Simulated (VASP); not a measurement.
VASP runs on CoGe (a trial cell in the CsCl structure, space group Pm-3m) share one base input (PBE GGA, plane waves, VASP's PBE PAW potentials (set 64)) and change the settings named in each case.

**KPOINTS**
```
Automatic mesh
0
Gamma
11 11 11
0 0 0
```

### INCAR
```
SYSTEM = CoGe
PREC = Accurate; ENCUT = 400; LREAL = .FALSE.
LASPH = .TRUE.
EDIFF = 1E-6; NELM = 100; ALGO = Normal
LMAXMIX = 4
ISMEAR = 1; SIGMA = 0.1
GGA = PE
MAGMOM = 3.0 0.0
ISPIN = 2
ISIF = 2
LWAVE = .FALSE.; LCHARG = .FALSE.; LORBIT = 10
```

File POSCAR:
```
CoGe
1.0
  2.8699690000   0.0000000000   0.0000000000
  0.0000000000   2.8699690000   0.0000000000
  0.0000000000   0.0000000000   2.8699690000
Co Ge
1 1
Cart
  0.0000000000   0.0000000000   0.0000000000
  1.4349845000   1.4349845000   1.4349845000
```

POTCAR, in this order: Co Ge_d (PBE.64 set). Program: vasp_std.

```json
[
 {"change": "base run", "pressure (GPa)": "10.26", "−TS (eV)": "-0.0010", "electronic steps": "16"},
 {"change": "EDIFF = 1E-2", "pressure (GPa)": "22.60", "−TS (eV)": "-0.0012", "electronic steps": "10"},
 {"change": "EDIFF = 1E-3", "pressure (GPa)": "12.99", "−TS (eV)": "-0.0010", "electronic steps": "11"},
 {"change": "EDIFF = 1E-4", "pressure (GPa)": "10.37", "−TS (eV)": "-0.0010", "electronic steps": "12"},
 {"change": "EDIFF = 1E-5", "pressure (GPa)": "9.79", "−TS (eV)": "-0.0010", "electronic steps": "13"},
 {"change": "EDIFF = 1E-8", "pressure (GPa)": "10.27", "−TS (eV)": "-0.0010", "electronic steps": "19"}
]
```

The pressure does not settle steadily as EDIFF is tightened: at 1E-5 it is still further from the 1E-8 value than at 1E-4.

Left out are runs that ran out of time, are held back, or changed the cell or the kind of run, fixed moments of cells without a moment, rows past the twelfth, gaps on odd meshes, pressures of charged cells and columns that move by less than the noise.

The structure was generated: CoGe was put into the CsCl type (Pm-3m), which need not be its known phase. The cell was not relaxed at this level. The runs started from a moment on Co; other spin orders were not tried.
